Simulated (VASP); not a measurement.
All values below come from PBEsol GGA, VASP's PBE PAW potentials (set 64) (plane waves; VASP 6.6.1).

A VASP calculation is set up with these files.

File KPOINTS:
```
Automatic mesh
0
Gamma
5 7 7
0 0 0
```

POSCAR:
```
BAs
1.0
  4.6776614848   0.0000000000   0.0000000000
  0.0000000000   3.3130270503   0.0000000000
  0.0000000000   0.0000000000   3.4025498048
B As
2 2
Direct
  0.0014650339   0.0000000000   1.0000000000
  0.5014650339   0.5000000000   0.5000000000
  0.2485349661   0.0000000000   0.5000000000
  0.7485349661   0.5000000000   0.0000000000
```

### INCAR
```
ISMEAR=0   # Gaussian
NELM=100   # most electronic steps
LREAL=.FALSE.   # projection in real space or not
SYSTEM=BAs
GGA=PS   # PBEsol
NSW=30   # most ionic steps
LWAVE=.FALSE.
ISIF=3
ENCUT=620   # plane-wave cut-off (eV)
EDIFFG=-0.01
LASPH=.TRUE.
EDIFF=1E-6
IBRION=2
LATTICE_CONSTRAINTS=.FALSE. .FALSE. .TRUE.
SIGMA=0.05
LMAXMIX=4   # l cut-off of mixed one-centre charges
ALGO=Normal   # blocked Davidson
LCHARG=.FALSE.
PREC=Accurate
```

POTCAR, in this order: B As (PBE.64 set). Program: vasp_std.

Output

OUTCAR:
```
 ion  position               nearest neighbor table
   1  0.001  0.000  0.000-   4 2.04   4 2.04   3 2.06   3 2.06
   2  0.501  0.500  0.500-   3 2.04   3 2.04   4 2.06   4 2.06
   3  0.249  0.000  0.500-   2 2.04   2 2.04   1 2.06   1 2.06
   4  0.749  0.500  0.000-   1 2.04   1 2.04   2 2.06   2 2.06
  LATTYP: Found a simple orthorhombic cell.
 ALAT       =     3.3130270503
 B/A-ratio  =     1.0270214378
 C/A-ratio  =     1.4118995752
 Subroutine PRICEL returns following result:
  LATTYP: Found a body centered orthorhombic cell.
 ALAT       =     3.3130270503
 B/A-ratio  =     1.0270214378
 C/A-ratio  =     1.4118995752
 Subroutine GETGRP returns: Found  4 space group operations
The static configuration has the point symmetry C_2v.
The dynamic configuration has the point symmetry C_2v.
 Subroutine INISYM returns: Found  4 space group operations
 Subroutine IBZKPT returns following result:
 Found     48 irreducible k-points:

 Following reciprocal coordinates:
            Coordinates               Weight
  0.000000  0.000000  0.000000      1.000000
  0.200000  0.000000  0.000000      2.000000
...
```

OSZICAR:
```
       N       E                     dE             d eps       ncg     rms          rms(c)
DAV:   1     0.524736909458E+02    0.52474E+02   -0.77725E+03  1152   0.136E+03
DAV:   2    -0.221308737974E+02   -0.74605E+02   -0.69252E+02  1644   0.189E+02
DAV:   3    -0.256591484329E+02   -0.35283E+01   -0.34908E+01  1504   0.429E+01
DAV:   4    -0.257010516722E+02   -0.41903E-01   -0.41838E-01  1456   0.455E+00
DAV:   5    -0.257017849752E+02   -0.73330E-03   -0.73285E-03  1472   0.503E-01    0.719E+00
DAV:   6    -0.245251645410E+02    0.11766E+01   -0.22085E+00  1384   0.901E+00    0.362E+00
DAV:   7    -0.243743069028E+02    0.15086E+00   -0.40015E-01  1620   0.388E+00    0.128E+00
DAV:   8    -0.243546750619E+02    0.19632E-01   -0.34515E-02  1444   0.133E+00    0.173E-01
DAV:   9    -0.243548090652E+02   -0.13400E-03   -0.15240E-03  1428   0.302E-01    0.728E-02
DAV:  10    -0.243549154514E+02   -0.10639E-03   -0.33784E-04  1420   0.114E-01    0.241E-02
DAV:  11    -0.243549186602E+02   -0.32088E-05   -0.30857E-05  1524   0.432E-02    0.155E-02
DAV:  12    -0.243549179727E+02    0.68757E-06   -0.30351E-06  1336   0.113E-02
   1 F= -.24354918E+02 E0= -.24354918E+02  d E =-.243549E+02
```

File OUTCAR:
```
------------------------ aborting loop because EDIFF is reached ----------------------------------------
  FORCE on cell =-STRESS in cart. coord.  units (eV):
  Direction    XX          YY          ZZ          XY          YZ          ZX
  --------------------------------------------------------------------------------------
  Total        2.2962565      2.7310653      0.0058510      0.0000000      0.0000000      0.0000000
  in kB       69.7706406     82.9820973      0.1777802      0.0000000      0.0000000      0.0000000
  external PRESSURE =      50.9768394 kB  Pullay stress =       0.0000000 kB
  volume of cell :       52.73
      direct lattice vectors                 reciprocal lattice vectors
     4.677661485  0.000000000  0.000000000     0.213782037  0.000000000  0.000000000
     0.000000000  3.313027050  0.000000000     0.000000000  0.301838767  0.000000000
     0.000000000  0.000000000  3.402549805     0.000000000  0.000000000  0.293897241
  FREE ENERGIE OF THE ION-ELECTRON SYSTEM (eV)
  ---------------------------------------------------
  free  energy   TOTEN  =       -24.3549179727 eV

  energy  without entropy=      -24.3549179727  energy(sigma->0) =      -24.35491797

 reached required accuracy - stopping structural energy minimisation
```
(Selected blocks of OUTCAR.)

The compound is BAs in the zinc blende structure. This cell is a film held at an in-plane strain of -2 % and -2 %.
